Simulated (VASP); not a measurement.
Method: LDA (Ceperley-Alder, Perdew-Zunger), VASP's LDA PAW potentials (set 64) (plane waves; VASP).

Input for VASP

File POSCAR:
```
ZnO
1
    1.5682433800    -2.7162776271     0.0000000000
    1.5682433800     2.7162776271    -0.0000000000
    0.0000000000     0.0000000000     5.0702889416
Zn O
2 2
Direct
  0.6666670000   0.3333330000   0.5017957559
  0.3333330000   0.6666670000   0.0017957559
  0.6666670000   0.3333330000   0.8802042441
  0.3333330000   0.6666670000   0.3802042441
```

KPOINTS:
```
Automatic mesh
0
Gamma
8 8 5
0 0 0
```

INCAR:
```
SYSTEM = ZnO
PREC = Accurate
ENCUT = 620
EDIFF = 1E-6
NELM = 100
ALGO = Normal
LREAL = .FALSE.
LASPH = .TRUE.
ISMEAR = 0
SIGMA = 0.05
LMAXMIX = 4
LWAVE = .FALSE.
LCHARG = .FALSE.
IBRION = 2
ISIF = 3
NSW = 40
EDIFFG = -0.02
PSTRESS = 100
```

POTCAR, in this order: Zn O (LDA.64 set). Program: vasp_std.

### Question
Predict the energy per atom (σ→0), without the pV term.

### Answer

```
Quantity                        Value
---------------------  --------------
energy per atom (σ→0)  -5.272 eV/atom
```

**OSZICAR**
```
...
DAV:   8    -0.211405195074E+02    0.55880E-02   -0.74865E-01  1916   0.845E+00    0.173E+00
DAV:   9    -0.210841213738E+02    0.56398E-01   -0.16919E-01  2150   0.779E+00    0.308E-01
DAV:  10    -0.210871001488E+02   -0.29788E-02   -0.45994E-02  1338   0.165E+00    0.128E-01
DAV:  11    -0.210868938893E+02    0.20626E-03   -0.14874E-03  1998   0.653E-01    0.314E-02
DAV:  12    -0.210869059852E+02   -0.12096E-04   -0.16233E-04  2024   0.311E-01    0.138E-02
DAV:  13    -0.210869057238E+02    0.26136E-06   -0.13394E-05  1576   0.743E-02    0.576E-03
DAV:  14    -0.210869059416E+02   -0.21784E-06   -0.20682E-06   886   0.134E-02
   1 F= -.18390783E+02 E0= -.18390783E+02  d E =-.183908E+02
```

The compound is ZnO in the wurtzite structure. It was relaxed first under an external pressure of 10 GPa. F and E0 in the last line of OSZICAR include the pV term of that pressure, while the energy per atom and the DAV lines don't.
